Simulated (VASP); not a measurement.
VASP input:

INCAR:
```
SYSTEM = PbS
PREC = Accurate
ENCUT = 400
EDIFF = 1E-6
NELM = 100
ALGO = Normal
LREAL = .FALSE.
LASPH = .TRUE.
ISMEAR = 0
SIGMA = 0.05
GGA = PE
LMAXMIX = 4
LWAVE = .FALSE.
LCHARG = .FALSE.
ISIF = 2
IBRION = 2
NSW = 40
EDIFFG = 0.01
```

POSCAR:
```
PbS
1
    0.0000000000     2.9700000000     2.9700000000
    2.9700000000     0.0000000000     2.9700000000
    2.9700000000     2.9700000000     0.0000000000
Pb S
1 1
Direct
 -0.0117845118   0.0117845118   0.0286195286
  0.5000000000   0.5000000000   0.5000000000
```

### KPOINTS
```
Automatic mesh
0
Gamma
6 6 6
0 0 0
```

POTCAR, in this order: Pb_d S (PBE.64 set). Program: vasp_std.

The resulting files:

### standard output
```
 POSCAR found type information on POSCAR PbS
 POSCAR found :  2 types and       2 ions
 Reading from existing POTCAR
 Reading from existing POTCAR
 LDA part: xc-table for (Slater+PW92), standard interpolation
 POSCAR, INCAR and KPOINTS ok, starting setup
 WAVECAR not read
 entering main loop
       N       E                     dE             d eps       ncg     rms          rms(c)
DAV:   1     0.147396440204E+03    0.14740E+03   -0.84533E+03  1904   0.125E+03
DAV:   2     0.264888177532E+01   -0.14475E+03   -0.14160E+03  2132   0.332E+02
DAV:   3    -0.893667525775E+01   -0.11586E+02   -0.11488E+02  2390   0.984E+01
DAV:   4    -0.922450097181E+01   -0.28783E+00   -0.28768E+00  2172   0.187E+01
DAV:   5    -0.923580833901E+01   -0.11307E-01   -0.11307E-01  2732   0.341E+00    0.465E+00
DAV:   6    -0.875183789735E+01    0.48397E+00   -0.14981E+00  2896   0.976E+00    0.333E+00
DAV:   7    -0.875316932646E+01   -0.13314E-02   -0.15075E-01  2094   0.224E+00    0.189E+00
DAV:   8    -0.875666844803E+01   -0.34991E-02   -0.16081E-02  2102   0.160E+00    0.222E-01
DAV:   9    -0.875628795340E+01    0.38049E-03   -0.32548E-03  3018   0.572E-01    0.906E-02
DAV:  10    -0.875646451035E+01   -0.17656E-03   -0.35889E-04  2036   0.128E-01    0.413E-02
DAV:  11    -0.875647706988E+01   -0.12560E-04   -0.52434E-05  2282   0.883E-02    0.139E-02
DAV:  12    -0.875647799024E+01   -0.92036E-06   -0.33439E-06  2354   0.185E-02
   1 F= -.87564780E+01 E0= -.87564780E+01  d E =-.875648E+01
 reached required accuracy - stopping structural energy minimisation
```

File OUTCAR:
```
------------------------ aborting loop because EDIFF is reached ----------------------------------------
  FORCE on cell =-STRESS in cart. coord.  units (eV):
  Direction    XX          YY          ZZ          XY          YZ          ZX
  --------------------------------------------------------------------------------------
  Total        0.8049123      0.6383876      0.6046244      0.0168350      0.0000000      0.0000000
  in kB       24.6127301     19.5207123     18.4882958      0.5147840      0.0000000      0.0000000
  external PRESSURE =      20.8739127 kB  Pullay stress =       0.0000000 kB
  volume of cell :       52.40
      direct lattice vectors                 reciprocal lattice vectors
     0.000000000  2.970000000  2.970000000    -0.168350168  0.168350168  0.168350168
     2.970000000  0.000000000  2.970000000     0.168350168 -0.168350168  0.168350168
     2.970000000  2.970000000  0.000000000     0.168350168  0.168350168 -0.168350168
  FREE ENERGIE OF THE ION-ELECTRON SYSTEM (eV)
  ---------------------------------------------------
  free  energy   TOTEN  =        -8.7564779902 eV

  energy  without entropy=       -8.7564779902  energy(sigma->0) =       -8.75647799

 reached required accuracy - stopping structural energy minimisation
```
(Selected blocks of OUTCAR.)

Q: The run ends quietly. Is anything wrong with it?

A: The cause: EDIFFG is positive, so the stop tests the energy change and not the forces. The run ends without an error. Against the sound run, the energy per atom (σ→0) goes up by 0.002 eV/atom; the pressure goes up by 0.22 GPa; the band gap rises by 0.08 eV. To mend it, set EDIFFG = -0.01.

The mended run (PBE GGA, plane waves, VASP's PBE PAW potentials (set 64)) converges, and its OSZICAR ends with
```
   6 F= -.87603158E+01 E0= -.87603158E+01  d E =-.383778E-02
```

The compound is PbS in the rock salt structure. The cell was not relaxed at this level, atoms are displaced from their ideal sites.
